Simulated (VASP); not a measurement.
OSZICAR of a VASP run on Cr (space group Im-3m):

OSZICAR:
```
       N       E                     dE             d eps       ncg     rms          rms(c)
DAV:   1     0.895431981753E+02    0.89543E+02   -0.83381E+03    92   0.706E+02
DAV:   2    -0.170975504178E+02   -0.10664E+03   -0.10286E+03    84   0.242E+02
DAV:   3    -0.182988116827E+02   -0.12013E+01   -0.12005E+01    88   0.274E+01
DAV:   4    -0.183091042793E+02   -0.10293E-01   -0.10290E-01    96   0.209E+00
DAV:   5    -0.183093440731E+02   -0.23979E-03   -0.23978E-03    88   0.233E-01    0.346E+01
DAV:   6    -0.167301361141E+02    0.15792E+01   -0.41329E+01    82   0.530E+01    0.140E+01
DAV:   7    -0.169314128083E+02   -0.20128E+00   -0.14722E+00    76   0.963E+00    0.462E+00
DAV:   8    -0.170933466314E+02   -0.16193E+00   -0.16864E-02    82   0.126E+00    0.284E+00
DAV:   9    -0.172103654240E+02   -0.11702E+00   -0.27331E-02    76   0.130E+00    0.466E-01
DAV:  10    -0.172101879373E+02    0.17749E-03   -0.27716E-03    88   0.388E-01    0.940E-02
DAV:  11    -0.172102349907E+02   -0.47053E-04   -0.92483E-05    76   0.770E-02    0.621E-02
DAV:  12    -0.172102592383E+02   -0.24248E-04   -0.49013E-05    82   0.545E-02    0.938E-03
DAV:  13    -0.172102575085E+02    0.17298E-05   -0.16159E-06    66   0.115E-02    0.439E-03
DAV:  14    -0.172102578223E+02   -0.31383E-06   -0.22667E-07    47   0.298E-03
   1 F= -.17210258E+02 E0= -.17210258E+02  d E =-.683124E-13  mag=     0.0000
```

Problem. Which electronic solver shows in the log?

Solution. It is blocked Davidson (ALGO = Normal, or the opening steps of other solvers). The INCAR had ALGO = Normal.

Problem. How was spin treated?

Solution. Collinear spin (ISPIN = 2): the summary line carries one mag value, 0.00 μB in the cell.

Problem. Can the final energy be trusted as converged?

Solution. Only in the self-consistency loop, not as an energy of Cr metal: one k-point and a 180 eV cutoff are far too coarse for that. The loop stopped with EDIFF = 1E-6, NELM = 100 (PBE GGA, plane waves, VASP's PBE PAW potentials (set 64)).  The run has a spin-polarised start. Other spin orders were not tried in this run.

The structure comes from a computed database's Cr entry, with its cell scaled; how it stands against other phases isn't given here. The cell was not relaxed at this level. The k-mesh is a single point (spacing up to 2.07 per Å, 2π included), at which the levels show a false gap, so the zero moment says nothing about the magnetism of Cr. The run is one of a series of settings (ENCUT = 180, ISMEAR = 0, SIGMA = 0.136, KPOINTS 1×1×1 Γ-centred mesh shifted by (0.5, 0.5, 0.5) against the base run), some of them coarse on purpose.
